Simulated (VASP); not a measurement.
# LiCaI3 (Pm-3m) in VASP: single point with PBEsol

Aim: the single point of LiCaI3 with PBEsol.

Program: VASP 6.6.1. These are calculated values, not measurements. Logs are shortened: lines on timing, memory, paths and dates and some standing lists are left out, and cuts for length are marked.

## Step 1: The cell of the first run

It takes space group Pm-3m (No. 221, cubic). The conventional cell has a = 5.434 Å, b = 5.434 Å, c = 5.434 Å, α = 90.00°, β = 90.00°, γ = 90.00°. Within 5.0 Å of Ca (site symmetry m-3m) lie 12 I at 3.84 Å and 8 Li at 4.71 Å. Li (site symmetry m-3m) has 6 I at 2.72 Å within 3.6 Å. I (site symmetry 4/mmm) has 2 Li at 2.72 Å within 3.6 Å.

## Step 2: Single point, PBEsol

The input, INCAR:

```
PREC = Accurate
ENCUT = 520
EDIFF = 1E-7
ISMEAR = 0
SIGMA = 0.01
LREAL = F
LASPH = T
NELM = 80
ALGO = Normal
ISIF = 2
LWAVE = F
LCHARG = T
GGA = PS
LELF = T
LVHAR = T
NBANDS = 25
```

The input, KPOINTS:

```
regular mesh
0
Gamma
  8 8 8
```

The input, POSCAR:

```
LiCaI3
1.0
    7.6852076440      0.0000000000      0.0000000000
    3.8426038220      6.6555850530      0.0000000000
    3.8426038220      2.2185283510      3.1374728820
Ca Li I
1 1 3
Direct
    0.0000000000      0.0000000000      0.0000000000
    0.5000000000      0.5000000000      0.5000000000
    0.5000000000      0.5000000000      0.0000000000
    0.5000000000      0.0000000000      0.0000000000
    0.0000000000      0.5000000000      0.0000000000
```

Potentials or basis: VASP PAW PBE potentials, release 64 (Ca_sv, Li_sv, I).

Command:

```bash
$ cat potpaw_PBE.64/Ca_sv/POTCAR potpaw_PBE.64/Li_sv/POTCAR potpaw_PBE.64/I/POTCAR > POTCAR
$ mpirun -np 1 vasp_std > vasp.out
```

OUTCAR:

```text
PREC = Accurate
   ENCUT = 520
   EDIFF = 1E-7
   ISMEAR = 0
   LREAL = F
   LASPH = T
   NELM = 80
   ISIF = 2
   GGA = PS

 ion  position               nearest neighbor table
   1  0.000  0.000  0.000-
   2  0.500  0.500  0.500-   4 2.72   4 2.72   3 2.72   5 2.72   3 2.72   5 2.72
   3  0.500  0.500  0.000-   2 2.72   2 2.72
   4  0.500  0.000  0.000-   2 2.72   2 2.72
   5  0.000  0.500  0.000-   2 2.72   2 2.72

  LATTYP: Found a simple cubic cell.
 ALAT       =     5.4342624396

  Lattice vectors:

 A1 = (   0.0000000000,  -4.4370567020,   3.1374728820)
 A2 = (   3.8426038220,  -2.2185283510,  -3.1374728820)
 A3 = (   3.8426038220,   2.2185283510,   3.1374728820)

Analysis of symmetry for initial positions (statically):
=====================================================================
 Subroutine PRICEL returns:
 Original cell was already a primitive cell.

 Routine SETGRP: Setting up the symmetry group for a
 simple cubic supercell.

 Subroutine GETGRP returns: Found 48 space group operations
 (whereof 48 operations were pure point group operations)
 out of a pool of 48 trial point group operations.

The static configuration has the point symmetry O_h .

Analysis of symmetry for dynamics (positions and initial velocities):
=====================================================================
 Subroutine PRICEL returns:
 Original cell was already a primitive cell.

 Routine SETGRP: Setting up the symmetry group for a
 simple cubic supercell.

 Subroutine GETGRP returns: Found 48 space group operations
 (whereof 48 operations were pure point group operations)
 out of a pool of 48 trial point group operations.

The dynamic configuration has the point symmetry O_h .

 Subroutine INISYM returns: Found 48 space group operations
 (whereof 48 operations are pure point group operations),
 and found     1 'primitive' translations

----------------------------------------------------------------------------------------

                                     Primitive cell

  volume of cell :     160.4803

  direct lattice vectors                    reciprocal lattice vectors
     7.685207644  0.000000000  0.000000000     0.130120102 -0.075124876 -0.106242618
     3.842603822  6.655585053  0.000000000     0.000000000  0.150249751 -0.106242618
     3.842603822  2.218528351  3.137472882     0.000000000  0.000000000  0.318727854

  length of vectors
     7.685207644  7.685207644  5.434262440     0.184017613  0.184017613  0.318727854

  position of ions in fractional coordinates (direct lattice)
     0.000000000  0.000000000  0.000000000
     0.500000000  0.500000000  0.500000000
     0.500000000  0.500000000  0.000000000
     0.500000000  0.000000000  0.000000000
     0.000000000  0.500000000  0.000000000

  ion indices of the primitive-cell ions
   primitive index   ion index
                 1           1
                 2           2
                 3           3
                 4           4
                 5           5

----------------------------------------------------------------------------------------

 KPOINTS: regular mesh

Automatic generation of k-mesh.
 Grid dimensions read from file:
 generate k-points for:    8    8    8

 Generating k-lattice:

  Cartesian coordinates                     Fractional coordinates (reciprocal lattice)
     0.016265013 -0.009390609 -0.013280327     0.125000000  0.000000000  0.000000000
     0.000000000  0.018781219 -0.013280327     0.000000000  0.125000000  0.000000000
     0.000000000  0.000000000  0.039840982     0.000000000  0.000000000  0.125000000

  Length of vectors
     0.023002202  0.023002202  0.039840982

  Shift w.r.t. Gamma in fractional coordinates (k-lattice)
     0.000000000  0.000000000  0.000000000

 Subroutine IBZKPT returns following result:
 ===========================================

 Found     35 irreducible k-points:

 Following reciprocal coordinates:
            Coordinates               Weight
  0.000000  0.000000  0.000000      1.000000
  0.125000  0.000000 -0.000000      6.000000
  0.250000  0.000000 -0.000000      6.000000
  0.375000  0.000000  0.000000      6.000000
  0.500000  0.000000 -0.000000      3.000000
  0.125000  0.125000 -0.000000     12.000000
[... 16 lines left out ...]
  0.500000  0.500000  0.125000     24.000000
 -0.375000  0.500000  0.125000     24.000000
 [... further k-points ...]
   k-points           NKPTS =     35   k-points in BZ     NKDIM =     35   number of bands    NBANDS=     25
   number of dos      NEDOS =    301   number of ions     NIONS =      5
   total plane-waves  NPLWV = 144000
   dimension x,y,z NGX =    60 NGY =   60 NGZ =   40
   dimension x,y,z NGXF=   120 NGYF=  120 NGZF=   80
   ions per type =               1   1   3
   NGX,Y,Z   is equivalent  to a cutoff of  12.98, 12.98, 12.24 a.u.
   NGXF,Y,Z  is equivalent  to a cutoff of  25.96, 25.96, 24.47 a.u.
 SYSTEM =  unknown system
   PREC   = accura    normal or accurate (medium, high low for compatibility)
   ISTART =      0    job   : 0-new  1-cont  2-samecut
   ICHARG =      2    charge: 1-file 2-atom 10-const
   ISPIN  =      1    spin polarized calculation?
   LNONCOLLINEAR =      F non collinear calculations
   LSORBIT =      F    spin-orbit coupling
   LASPH  =      T    aspherical Exc in radial PAW
   ENCUT  =  520.0 eV  38.22 Ry    6.18 a.u.  14.29 14.29 10.10*2*pi/ulx,y,z
   NELM   =     80;   NELMIN=  2; NELMDL= -5     # of ELM steps
   EDIFF  = 0.1E-06   stopping-criterion for ELM
   LREAL  =      F    real-space projection
   EDIFFG = 0.1E-05   stopping-criterion for IOM
   NSW    =      0    number of steps for IOM
   IBRION =     -1    ionic relax: 0-MD 1-quasi-New 2-CG
   NFREE  =      0    steps in history (QN), initial steepest desc. (CG)
   ISIF   =      2    stress and relaxation
   ISYM   =      2    0-nonsym 1-usesym 2-fastsym
   POTIM  = 0.5000    time-step for ionic-motion
   TEBEG  =    0.0;   TEEND  =   0.0 temperature during run
   PSTRESS=    0.0 pullay stress
   NELECT =      34.0000    total number of electrons
   NUPDOWN=      -1.0000    fix difference up-down
   EMIN   =  10.00;   EMAX   =-10.00  energy-range for DOS
   EFERMI =   0.00;   METHOD = LEGACY
   ISMEAR =     0;   SIGMA  =   0.01  broadening in eV -4-tet -1-fermi 0-gaus
   EFERMI_NEDOS =   21; number of points for ismear=-14 and -15
   IALGO  =     38    algorithm
   IMIX   =      4    mixing-type and parameters
     AMIX     =   0.40;   BMIX     =  1.00
     AMIX_MAG =   1.60;   BMIX_MAG =  1.00
  volume/ion in A,a.u.               =      32.10       216.59
  Fermi-wavevector in a.u.,A,eV,Ry     =   0.975949  1.844276 12.959233  0.952477
  Thomas-Fermi vector in A             =   2.106529
   LORBIT       =      0    0 simple, 1 ext, 2 COOP (PROOUT), +10 PAW based schemes
   GGA     = PS    functional components
   LHFCALC =     F    Hartree Fock is set to
   AEXX    =    0.0000 exact exchange contribution
   IVDW    =     0    specifies the selected vdW correction
   LEPSILON=     F    determine dielectric tensor
   LRPA    =     F    only Hartree local field effects (RPA)
 non-spin polarized calculation
 Gauss-broadening in eV      SIGMA  =   0.01
  energy-cutoff  :      520.00
  volume of cell :      160.48
 maximum number of plane-waves:      4385
 NGX is ok and might be reduce to    60
   NGX = 29   NGY = 29   NGZ = 21

 number of electron      33.9999993 magnetization

 Free energy of the ion-electron system (eV)
  ---------------------------------------------------
  ext. energy  EPLUGINS =         0.00000000
  ---------------------------------------------------
  free energy    TOTEN  =       -14.68369767 eV

  energy without entropy =      -14.68369767  energy(sigma->0) =      -14.68369767

 E-fermi :   3.4894     XC(G=0):  -8.5925

 val. band max:        3.4056364937   @ k =   0.0000   0.0000   0.5000
 cond. band min:       4.4662343152   @ k =   0.0000   0.0000   0.0000
 fundamental gap:      1.0605978216
 Fermi energy:         3.4894096013

 k-point     1 :       0.0000    0.0000    0.0000
  band No.  band energies     occupation
      1     -40.9858      2.00000
      2     -39.1582      2.00000
      3     -20.1473      2.00000
      4     -20.1473      2.00000
      5     -20.1473      2.00000
      6      -9.1616      2.00000
[... 17 lines left out ...]
     24       8.3387      0.00000
     25       9.6357      0.00000

 k-point     2 :       0.1250    0.0000   -0.0000
  band No.  band energies     occupation
      1     -40.9858      2.00000
      2     -39.1582      2.00000
      3     -20.1474      2.00000
      4     -20.1472      2.00000
      5     -20.1472      2.00000
      6      -9.1263      2.00000
[... 17 lines left out ...]
     24       8.5197      0.00000
     25       9.4515      0.00000

 k-point     3 :       0.2500    0.0000   -0.0000
  band No.  band energies     occupation
      1     -40.9857      2.00000
      2     -39.1582      2.00000
      3     -20.1480      2.00000
      4     -20.1472      2.00000
      5     -20.1472      2.00000
      6      -9.0256      2.00000
[... 17 lines left out ...]
     24       8.6612      0.00000
     25       9.0731      0.00000

 k-point     4 :       0.3750    0.0000    0.0000
  band No.  band energies     occupation
      1     -40.9858      2.00000
      2     -39.1582      2.00000
      3     -20.1485      2.00000
      4     -20.1471      2.00000
      5     -20.1471      2.00000
      6      -8.8810      2.00000
[... 17 lines left out ...]
     24       7.7935      0.00000
     25       9.2065      0.00000
[... 477 lines left out ...]
 k-point    22 :      -0.3750    0.3750    0.1250
  band No.  band energies     occupation
      1     -40.9858      2.00000
      2     -39.1582      2.00000
      3     -20.1485      2.00000
      4     -20.1477      2.00000
      5     -20.1472      2.00000
      6      -8.6478      2.00000
[... 17 lines left out ...]
     24       8.0672      0.00000
     25       8.2883      0.00000

 k-point    23 :       0.5000    0.5000    0.1250
  band No.  band energies     occupation
      1     -40.9858      2.00000
      2     -39.1582      2.00000
      3     -20.1483      2.00000
      4     -20.1482      2.00000
      5     -20.1472      2.00000
      6      -8.6220      2.00000
[... 17 lines left out ...]
     24       7.9688      0.00000
     25       8.9131      0.00000

 k-point    24 :      -0.3750    0.5000    0.1250
  band No.  band energies     occupation
      1     -40.9858      2.00000
      2     -39.1581      2.00000
      3     -20.1485      2.00000
      4     -20.1482      2.00000
      5     -20.1472      2.00000
      6      -8.5261      2.00000
[... 17 lines left out ...]
     24       8.3028      0.00000
     25       8.6321      0.00000

 [... further k-points ...]

------------------------ aborting loop because EDIFF is reached ----------------------------------------

  FORCE on cell =-STRESS in cart. coord.  units (eV):
  Direction    XX          YY          ZZ          XY          YZ          ZX
  --------------------------------------------------------------------------------------
  -------------------------------------------------------------------------------------
  Total        0.0391616      0.0391616      0.0391616      0.0000000     -0.0000000     -0.0000000
  in kB        0.3909748      0.3909748      0.3909748      0.0000000     -0.0000000     -0.0000000
  external PRESSURE =       0.3909748 kB  Pullay stress =       0.0000000 kB

 VOLUME and BASIS-vectors are now :
 -----------------------------------------------------------------------------
  energy-cutoff  :      520.00
  volume of cell :      160.48
      direct lattice vectors                 reciprocal lattice vectors
     7.685207644  0.000000000  0.000000000     0.130120102 -0.075124876 -0.106242618
     3.842603822  6.655585053  0.000000000     0.000000000  0.150249751 -0.106242618
     3.842603822  2.218528351  3.137472882     0.000000000  0.000000000  0.318727854

 POSITION                                       TOTAL-FORCE (eV/Angst)
 -----------------------------------------------------------------------------------
      0.00000      0.00000      0.00000         0.000000     -0.000000      0.000000
      7.68521      4.43706      1.56874         0.000000      0.000000      0.000000
      5.76391      3.32779      0.00000        -0.000000     -0.000000      0.000000
      3.84260      0.00000      0.00000         0.000000     -0.000000      0.000000
      1.92130      3.32779      0.00000        -0.000000      0.000000      0.000000
 -----------------------------------------------------------------------------------
    total drift:                               -0.000000     -0.000000     -0.000000

  FREE ENERGIE OF THE ION-ELECTRON SYSTEM (eV)
  ---------------------------------------------------
  free  energy   TOTEN  =       -14.6836976689 eV

  energy  without entropy=      -14.6836976689  energy(sigma->0) =      -14.68369767
```

Run time: 4.8 min. Hardware: 1 thread of Intel Xeon Platinum 8488C (Sapphire Rapids), shared host; peak memory 0.45 GiB.

What came out:

- Free energy: -14.6837 eV
- Band gap on the k mesh: 1.06 eV (least direct gap 1.15 eV)

Levels at points of the mesh, in eV from the valence-band top:
```csv
k point,band 13,band 14,band 15,band 16,band 17,band 18,band 19,band 20,band 21,band 22
"(0.00, 0.00, 0.00)",-1.22,-1.22,-0.42,-0.42,-0.42,1.06,2.01,2.01,2.33,2.33
"(0.50, 0.00, 0.00)",-1.94,-1.94,-1.84,-0.74,-0.74,2.44,2.54,3.03,3.20,3.20
"(0.50, 0.50, 0.00)",-2.10,-1.99,-1.99,-0.29,-0.11,2.41,2.67,3.08,3.21,3.21
"(0.00, 0.00, 0.50)",-0.26,-0.26,0.00,0.00,0.00,1.15,2.54,2.54,2.54,2.80
```

Caveat: the cutoff is under 1.25 times the usual one of these potentials, so pressure, stress and relaxed cells hold a basis-set (Pulay) error; the PAW data sets were made with another functional, which shifts forces and pressure a little; spin-orbit coupling is left out, which moves the levels of the heavy elements. A k mesh can miss the band edges.
